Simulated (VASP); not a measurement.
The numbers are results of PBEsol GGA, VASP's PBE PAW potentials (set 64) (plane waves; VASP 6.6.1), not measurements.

The input files of a VASP run:

INCAR:
```
! general
SYSTEM   =  SrF2
PREC     =  Accurate
ENCUT    =  520
LREAL    =  .False.
LASPH    =  .True.

! electronic loop
EDIFF    =  1E-7
NELM     =  100
ALGO     =  Normal
LMAXMIX  =  4

! smearing
ISMEAR   =  0
SIGMA    =  0.05

! functional
GGA      =  PS

! ions
ISIF     =  2

! output
LWAVE    =  .False.
LCHARG   =  .False.
```

File POSCAR:
```
SrF2
1
    0.0000000000     2.8539264493     2.8539264493
    2.8539264493     0.0000000000     2.8539264493
    2.8539264493     2.8539264493     0.0000000000
Sr F
1 2
Direct
  0.0000000000   0.0000000000   0.0000000000
  0.2500000000   0.2500000000   0.2500000000
  0.7500000000   0.7500000000   0.7500000000
```

**KPOINTS**
```
Automatic
0
G
 7 7 7
```

POTCAR, in this order: Sr_sv F (PBE.64 set). Program: vasp_std.

Question: Predict the energy per atom (σ→0), pressure.

Answer: 
The energy per atom (σ→0) is -5.861 eV/atom and the pressure comes out as 2.47 GPa.

### OSZICAR
```
...
DAV:   8    -0.175750521818E+02   -0.91611E-02   -0.30777E-02   832   0.220E+00    0.608E-01
DAV:   9    -0.175819614947E+02   -0.69093E-02   -0.10259E-02   776   0.723E-01    0.490E-01
DAV:  10    -0.175827356858E+02   -0.77419E-03   -0.11142E-03   728   0.260E-01    0.144E-01
DAV:  11    -0.175829286420E+02   -0.19296E-03   -0.26681E-04   712   0.112E-01    0.292E-02
DAV:  12    -0.175829425689E+02   -0.13927E-04   -0.18687E-05   824   0.309E-02    0.220E-02
DAV:  13    -0.175829448299E+02   -0.22610E-05   -0.52768E-06   720   0.152E-02    0.580E-03
DAV:  14    -0.175829447873E+02    0.42633E-07   -0.22224E-07   760   0.413E-03
   1 F= -.17582945E+02 E0= -.17582945E+02  d E =-.357935E-11
```

The compound is SrF2 in the fluorite structure. This cell is one point of a volume scan, at 0.97 of the reference volume.
